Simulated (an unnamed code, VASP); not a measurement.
**Cross-check of Sb (zigzag Sb chain) between VASP and the unnamed code**

Aim: how closely do two programs agree when they are given the same cell, functional and k mesh? Of the first pair: The structure shown is the start of the unnamed-code relaxation below; VASP solves that cell, so the two are compared at the walk's first step.

Main program and level: unnamed code; plane waves, with VASP 6.6.1 beside it; PBE.

**1. The structure**

The cell holds 2 atoms: 2 Sb. Cell: a = 9.000 Å, b = 7.500 Å, c = 4.664 Å, α = 90.0°, β = 90.0°, γ = 90.0°. Vacuum lies along a and b. The structure's axis is c.

**2. The unnamed code: relaxation, PBE**

The unnamed code runs on its default PAW (the set named soft_2) files.

The two programs are compared at the cell with which this relaxation starts, whose forces are those of its first step.

File input.yaml:

```yaml
crystal:
  lattice:
    - [9.0, 0.0, 0.0]
    - [0.0, 7.5, 0.0]
    - [0.0, 0.0, 4.6637291855]
  atoms:
    - { symbol: Sb, position: [0.431118089, 0.5, 0.0], spin: 0.3 }
    - { symbol: Sb, position: [0.568881911, 0.5, 0.5], spin: 0.3 }
magnetization:
  spin_polarized: true
kpoints:
  mp_grid: { grid: [1, 1, 18] }
scf:
  occupations: { method: fermi_dirac, width: 0.05 }
hamiltonian:
  xc: pbe
relax:
  cell: { fix: [a, b, alpha, beta, gamma] }
  max_steps: 60
```

On the command line:

```bash
dft run input.yaml --threads 4 --pin off --max-ram 8192MiB --backend cpu --events-out ev --progress --plain --runs-dir out
```

Numbers of over 12 decimals in the logs are rounded to 6 here.

Output:

```text
Engine: dft, aarch64-unknown-linux-gnu
Pseudopotentials: kind: paw
Pseudopotential: Sb, paw, valence charge 15, recommended cutoff 420 eV (normal), Sb.paw
Functional definition: PBE
  parameter kappa = 0.804
  parameter beta = 0.066725
  exchange = pbe_x(kappa = kappa, mu = beta*pi^2/3)
  correlation = pbe_c(beta = beta)
Crystal: 2 atoms, lattice volume = 314.802 Å³
Basis set: ecut = 420 eV, 6133 PW (Γ), exchange–correlation on 128×108×64 points (8 copies of the dense FFT grid, shifted against one another)
Bands: 20, of which v1, the nominal top of the filled ones, is band 15 counted from 1 (14 counted from 0)
Symmetry: 8 space group operations
Space group: Pmma (ITA 51), of the structure as read, at distance tolerance 6.8e-5 Å
Magnetic group: BNS 51.289 (UNI 387), of the structure as read, at distance tolerance 6.8e-5 Å
k-points: 10 of 18
Non-local potential: Sb, projectors of the file, l = 0: 2, l = 1: 2, l = 2: 2, l = 3: 2
PAW form: soft (Blöchl's): semilocal exchange-correlation on the pseudo side does not see the compensation charge
PAW one-centre angular grid: Sb, 590 points (default); XC on 64 Gauss nodes
Initial density: superposition of atomic densities (neutral atoms: chi_scale 0, normalization atom)
Starting moments: Σ|m| = 0.6 μB on 2 of 2 sites
Initial wavefunctions: pseudopotential atomic-orbital guess
Functional: x = pbe(κ = 0.804, μ = 0.219515), c = pbe(β = 0.066725)
iter 1 solved again at ethr=6.61e-4 eV; its pass at ethr=3.10e-3 eV (dr2=1.98e-1 eV) is discarded
SCF iter   1: F=—  HF=-12966.938435 eV  |F-HF|=—  |Δ(HF+E_count)|=         —  Δρ=7.76e-3 (↑7.60e-3 ↓7.76e-3)  dr2=2.03e-1  dr2_m=1.35e-1  M=0.092 μB ∫|m|=0.092 μB  β_m=0.30  ethr=6.61e-4  ⟨swp⟩=1.0  Hψ=2896  notcnv=0
preconditioner: auto → LDOS  [metal: Δε(μ)=0.085 eV  Ē_g=7.125 eV  σ=0.050 eV  W_gap=0.40  n_scr=38 (ndim 8)  ℏωp=6.2 eV  f_vac=0.646  D(μ)=2.05/eV (n_scr^D=4)]
spin=Collinear: LDOS preconditioning applied to the charge; magnetization (m = ρ↑ − ρ↓) channel mixes plain (no charge-response kernel on spin).
SCF iter   2: F=—  HF=-12966.919614 eV  |F-HF|=—  |Δ(HF+E_count)|=   1.88e-2  Δρ=5.63e-3 (↑5.28e-3 ↓5.63e-3)  dr2=1.09e-1  dr2_m=6.79e-2  M=0.071 μB ∫|m|=0.071 μB  β_m=0.30  ethr=6.61e-4  ⟨swp⟩=2.0  Hψ=463  notcnv=0
SCF iter   3: F=—  HF=-12966.893814 eV  |F-HF|=—  |Δ(HF+E_count)|=   2.58e-2  Δρ=3.74e-3 (↑3.27e-3 ↓3.74e-3)  dr2=5.43e-3  dr2_m=3.42e-2  M=0.051 μB ∫|m|=0.052 μB  β_m=0.30  ethr=3.63e-4  ⟨swp⟩=3.4  Hψ=670  notcnv=0
SCF iter   4: F=—  HF=-12966.901176 eV  |F-HF|=—  |Δ(HF+E_count)|=   7.36e-3  Δρ=2.50e-3 (↑2.41e-3 ↓2.50e-3)  dr2=1.59e-3  dr2_m=1.71e-2  M=0.043 μB ∫|m|=0.043 μB  β_m=0.30  ethr=1.81e-5  ⟨swp⟩=3.0  Hψ=821  notcnv=0
SCF iter   5: F=—  HF=-12966.903226 eV  |F-HF|=—  |Δ(HF+E_count)|=   2.05e-3  Δρ=1.78e-3 (↑1.78e-3 ↓1.67e-3)  dr2=1.19e-4  dr2_m=8.57e-3  M=0.035 μB ∫|m|=0.036 μB  β_m=0.30  ethr=5.28e-6  ⟨swp⟩=2.2  Hψ=604  notcnv=0
SCF iter   6: F=—  HF=-12966.904031 eV  |F-HF|=—  |Δ(HF+E_count)|=   8.05e-4  Δρ=1.23e-3 (↑1.22e-3 ↓1.23e-3)  dr2=1.77e-5  dr2_m=4.30e-3  M=0.030 μB ∫|m|=0.030 μB  β_m=0.30  ethr=3.96e-7  ⟨swp⟩=2.0  Hψ=744  notcnv=0
SCF iter   7: F=—  HF=-12966.904440 eV  |F-HF|=—  |Δ(HF+E_count)|=   4.09e-4  Δρ=8.73e-4 (↑8.59e-4 ↓8.73e-4)  dr2=5.00e-6  dr2_m=2.16e-3  M=0.025 μB ∫|m|=0.025 μB  β_m=0.30  ethr=5.92e-8  ⟨swp⟩=2.0  Hψ=473  notcnv=0
Mixer restart at iter 7: flushing history
spin-set hold released at iteration 7 (site moments contracting): the magnetisation degrees of freedom join the quasi-Newton model from the next iteration; the mixer history was flushed
SCF iter   8: F=—  HF=-12966.904659 eV  |F-HF|=—  |Δ(HF+E_count)|=   2.19e-4  Δρ=6.19e-4 (↑6.12e-4 ↓6.19e-4)  dr2=2.39e-6  dr2_m=1.09e-3  M=0.021 μB ∫|m|=0.021 μB  β_m=0.65  ethr=1.67e-8  ⟨swp⟩=2.5  Hψ=630  notcnv=0
SCF iter   9: F=—  HF=-12966.904945 eV  |F-HF|=—  |Δ(HF+E_count)|=   2.87e-4  Δρ=3.80e-5 (↑3.66e-5 ↓3.80e-5)  dr2=8.71e-8  dr2_m=4.00e-6  M=0.008 μB ∫|m|=0.009 μB  β_m=0.82  ethr=7.96e-9  ⟨swp⟩=3.5  Hψ=844  notcnv=0
SCF iter  10: F=—  HF=-12966.904977 eV  |F-HF|=—  |Δ(HF+E_count)|=   3.11e-5  Δρ=2.29e-5 (↑2.26e-5 ↓2.29e-5)  dr2=2.44e-8  dr2_m=1.49e-6  M=0.005 μB ∫|m|=0.006 μB  β_m=0.91  ethr=2.90e-10  ⟨swp⟩=6.0  Hψ=1541  notcnv=0
SCF iter  11: F=—  HF=-12966.904986 eV  |F-HF|=—  |Δ(HF+E_count)|=   9.11e-6  Δρ=5.42e-6 (↑4.23e-6 ↓5.42e-6)  dr2=1.51e-7  dr2_m=3.50e-8  M=0.001 μB ∫|m|=0.001 μB  β_m=0.82  ethr=8.15e-11  ⟨swp⟩=6.0  Hψ=1561  notcnv=0
SCF iter  12: F=—  HF=-12966.904986 eV  |F-HF|=—  |Δ(HF+E_count)|=   1.61e-7  Δρ=1.83e-6 (↑1.83e-6 ↓1.41e-6)  dr2=8.81e-9  dr2_m=5.92e-9  M=0.000 μB ∫|m|=0.000 μB  β_m=0.85  ethr=8.15e-11  ⟨swp⟩=2.2  Hψ=1517  notcnv=0
SCF iter  13: F=—  HF=-12966.904986 eV  |F-HF|=—  |Δ(HF+E_count)|=   3.24e-8  Δρ=4.14e-7 (↑4.14e-7 ↓3.69e-7)  dr2=7.93e-10  dr2_m=2.67e-10  M=0.000 μB ∫|m|=0.000 μB  β_m=0.78  ethr=2.94e-11  ⟨swp⟩=4.2  Hψ=1194  notcnv=0
[...]
SCF iter   5: F=-12967.854652 eV  HF=-12967.854652 eV  |F-HF|=2.98e-9  |Δ(HF+E_count)|=   3.14e-8  Δρ=7.20e-7 (↑6.01e-7 ↓7.20e-7)  dr2=3.41e-9  dr2_m=2.97e-10  M=0.000 μB ∫|m|=0.000 μB  β_m=0.80  ethr=1.98e-10  ⟨swp⟩=2.0  Hψ=1280  notcnv=0
SCF iter   6: F=-12967.854652 eV  HF=-12967.854652 eV  |F-HF|=8.91e-11  |Δ(HF+E_count)|=   3.28e-9  Δρ=1.42e-7 (↑8.56e-8 ↓1.42e-7)  dr2=1.15e-10  dr2_m=1.03e-11  M=0.000 μB ∫|m|=0.000 μB  ethr=1.14e-11  ⟨swp⟩=1.0  Hψ=982  notcnv=0
the starting moments were not kept: the SCF closed with an absolute magnetisation of 3.1e-6 μB, where they sum to 0.6 μB in size (2 sites). That is at most 0.1 of that sum. Measured as dr2_m measures the in/out step, that magnetisation stands 6.3e-13 eV from none, at or under the dr2_threshold of 2.0e-7 eV: it is no larger than a step whose dr2_m would equal this threshold.
SCF 6 converged in 6 iterations: F = -12967.854652 eV  dr2 = 1.15e-10
relax step   6: F+E_penalty+E_count = -12967.85465185 eV  Δ(F+E_penalty+E_count) = -4.937e-4 eV  max|allowed force component| = 3.000e-2 eV/Å  Δτ_max = 0.0025 Å  P = +0.009 GPa  Ω = 268.315 Å³  energy of the carried Pulay correction = +2.075e-3 eV  fix = [a, b, alpha, beta, gamma]  reactions: a -0.165, b +0.213 GPa  (6 SCF iters, dr2 threshold 2.00e-7 eV, accepted)
[...]
relax step   7: F+E_penalty+E_count = -12967.85469484 eV  Δ(F+E_penalty+E_count) = -4.299e-5 eV  max|allowed force component| = 1.104e-3 eV/Å  Δτ_max = 0.0015 Å  P = +0.027 GPa  Ω = 268.324 Å³  energy of the carried Pulay correction = +2.074e-3 eV  fix = [a, b, alpha, beta, gamma]  reactions: a -0.129, b +0.213 GPa  (5 SCF iters, dr2 threshold 5.62e-8 eV, accepted)
[...]
relax step   8: F+E_penalty+E_count = -12967.85323887 eV  Δ(F+E_penalty+E_count) = +1.456e-3 eV  max|allowed force component| = 1.631e-3 eV/Å  Δτ_max = 0.0000 Å  P = +0.025 GPa  Ω = 268.324 Å³  fix = [a, b, alpha, beta, gamma]  reactions: a -0.130, b +0.212 GPa  stress off target by 6.07e-3 GPa on what of the cell is left free  SCF on the basis re-selected at this cell (its energy is not comparable with the rows above)  (7 SCF iters)
basis re-selected at this cell: Δ(F+E_penalty+E_count) = +1.456e-3 eV, ΔP = -0.002 GPa vs the last step (what re-selecting the basis moved, of the pressure what is left beyond the Pulay correction that the steps carried, after the strain that the cell walked since its last selection, with what the two solves' SCF thresholds leave and, on support functions, any second-order correction that the steps lacked; it is no measure of the basis error at this ecutwfc). The dense FFT grid was sized anew with the basis: this SCF ran on 64×54×27 points, the steps before it on 64×54×32, so part of this shift can come from that change (see relax.cell in the input reference). [rest of the remark cut]
SCF converged after 7 iterations
Magnetization: 0.0000 μB (15.0000 up, 15.0000 down)
Absolute magnetization: 0.0000 μB (∫|ρ↑−ρ↓|, with the PAW one-centre terms)
Spin contamination: 0.0000 ħ² per cell (⟨S²⟩ above its minimum at these occupations)
Per-site moments (μB) at R_I (Å): [(7.838920013846664e-9, 1.132545), (7.838919880999977e-9, 1.132545)]
Free energy (F): -12967.853239 eV
Harris-Foulkes:  -12967.853239 eV  (|F-HF|=3.64e-12)
Internal energy: -12967.845362 eV  (E = F + TS)
E sigma→0 (E₀):  -12967.849300 eV
Entropy (-TS):   -0.007877 eV (-3.939 meV/atom)
Fermi energy:    -1.500247 eV
--- Per-component energies (eV) ---
  E_band       = -657.146864
  E_kinetic    = 411.668555
  E_local      = -7034.766546  (includes V_loc(G=0)·N_el)
  E_nonlocal   = 724.165310
  E_hartree    = 3209.673150
  E_xc         = -274.560928
  E_vxc        = -189.123966  (∫ρ·V_xc dr)
  E_paw        = -9150.416156  (= ΣΔE_a)
  E_vpaw       = -988.436381  (= ΣTr[D̂ρ^β])
  E_aug_tail   = -0.000003  (compensation charges beyond the density's cutoff)
  E_ewald      = -853.608744
  E_smearing   = -0.007877  (= −TS)
  E_closure    = 0.000000  (closes the sum)
  Σ components = -12967.853239   (vs F -12967.853239, Δ=0.00e0)
--- Forces (eV/Å), atoms counted from 1 ---
  atom   1  Sb    -0.00163113     0.00000000     0.00000000
  atom   2  Sb     0.00163113    -0.00000000    -0.00000000
  max |Σ_I F_I| component: 4.34e-19 eV/Å
--- Stress (GPa, compression-positive) ---
       -0.129814      -0.000000       0.000000
       -0.000000       0.211843      -0.000000
        0.000000      -0.000000      -0.006074
  P = ⅓ Tr σ = 0.0253 GPa (0.253 kbar)
--- Relaxed structure (7 steps of the walk, 7 accepted, 1 SCFs on fresh bases) ---
  F+E_penalty+E_count = -12967.85323887 eV   max|allowed force component| = 1.631e-3 eV/Å   (the final SCF, on the basis selected at the relaxed cell)
  cell:  # Å, volume = 268.3241 Å³
    - [9.0, 0, 0]
    - [0, 7.5, 0]
    - [0, 0, 3.975172]
  atoms:
    - { symbol: Sb, position: [0.394772, 0.500000, 0] }
    - { symbol: Sb, position: [0.605228, 0.500000, 0.5] }
```

It took 25 s on 4 threads of Arm Neoverse V2, shared host.

**3. VASP: single point, PBE, start cell, pair 1**

The same cell, functional, mesh and smearing now go to VASP, with its own data sets.

Lines of VASP's logs that name or quote its potential files are left out.

File INCAR:

```
SYSTEM = Sb
PREC = Accurate
ENCUT = 400
EDIFF = 1E-06
NELM = 200
ISMEAR = -1
SIGMA = 0.05
LREAL = .FALSE.
ALGO = Normal
GGA = PE
NBANDS = 12
ISPIN = 2
MAGMOM = 0 0
LORBIT = 11
LWAVE = .FALSE.
LCHARG = .FALSE.
ISIF = 2
LASPH = .TRUE.
GGA_COMPAT = .FALSE.
```

File POSCAR:

```
Sb
1.0
    9.0000000000      0.0000000000      0.0000000000
    0.0000000000      7.5000000000      0.0000000000
    0.0000000000      0.0000000000      4.6637290000
Sb
2
Direct
    0.4311181111      0.5000000000      0.0000000000
    0.5688818889      0.5000000000      0.5000001072
```

File KPOINTS:

```
Automatic mesh
0
Gamma
1 1 18
0 0 0
```

PAW data sets: Sb (PBE family, release 64).

On the command line:

```bash
mpirun -np 1 vasp_std
```

Output:

```text
[banner, memory and clock lines left out]
running    1 mpi-ranks, on    1 nodes
 distrk:  each k-point on    1 cores,    1 groups
 distr:  one band on    1 cores,    1 groups

 POSCAR found type information on POSCAR Sb
 POSCAR found :  1 types and       2 ions
 LDA part: xc-table for (Slater+PW92), standard interpolation
 POSCAR, INCAR and KPOINTS ok, starting setup
 FFT: planning ... GRIDC
 FFT: planning ... GRID_SOFT
 FFT: planning ... GRID
 WAVECAR not read
 entering main loop
       N       E                     dE             d eps       ncg     rms          rms(c)
DAV:   1     0.422497659607E+02    0.42250E+02   -0.23840E+03   480   0.423E+02
DAV:   2    -0.182978950336E+01   -0.44080E+02   -0.42848E+02   632   0.791E+01
DAV:   3    -0.615538893839E+01   -0.43256E+01   -0.42505E+01   640   0.283E+01
DAV:   4    -0.624826698930E+01   -0.92878E-01   -0.92752E-01   580   0.521E+00
DAV:   5    -0.625103379691E+01   -0.27668E-02   -0.27668E-02   712   0.105E+00    0.298E+00
DAV:   6    -0.620904908306E+01    0.41985E-01   -0.27704E-02   556   0.668E-01    0.179E+00
DAV:   7    -0.618404821441E+01    0.25001E-01   -0.62159E-02   568   0.980E-01    0.143E-01
DAV:   8    -0.618310570042E+01    0.94251E-03   -0.17301E-03   624   0.263E-01    0.894E-02
DAV:   9    -0.618310692603E+01   -0.12256E-05   -0.11734E-04   524   0.645E-02    0.410E-02
DAV:  10    -0.618341036495E+01   -0.30344E-03   -0.82997E-05   484   0.474E-02    0.182E-02
DAV:  11    -0.618370174088E+01   -0.29138E-03   -0.24257E-04   508   0.715E-02    0.101E-02
DAV:  12    -0.618398034253E+01   -0.27860E-03   -0.30508E-05   532   0.372E-02    0.634E-03
DAV:  13    -0.618407136219E+01   -0.91020E-04   -0.10550E-05   512   0.187E-02    0.285E-03
DAV:  14    -0.618409954569E+01   -0.28184E-04   -0.29924E-06   500   0.945E-03    0.130E-03
DAV:  15    -0.618410549235E+01   -0.59467E-05   -0.10435E-06   556   0.475E-03    0.723E-04
DAV:  16    -0.618410603240E+01   -0.54005E-06   -0.88914E-08   596   0.145E-03
   1 F= -.61841060E+01 E0= -.61764113E+01  d E =-.153894E-01  mag=    -0.0000
```

(Continued in part 2 of 2.)

[Lines on the potential files, build, host, timing and source positions are cut from VASP's logs without a mark.]

[Logs are printed without paths, hosts, clocks, repeated set-up lines and the standing remarks that a program may print on its own settings, such as how far it seeks lower states.]

[Hosts, paths, dates, database ids (printed as entryN), source tags and the programs' standing remarks are cut or masked in the printed files.]

[VASP runs that did not converge can be left out without a line of their own.]
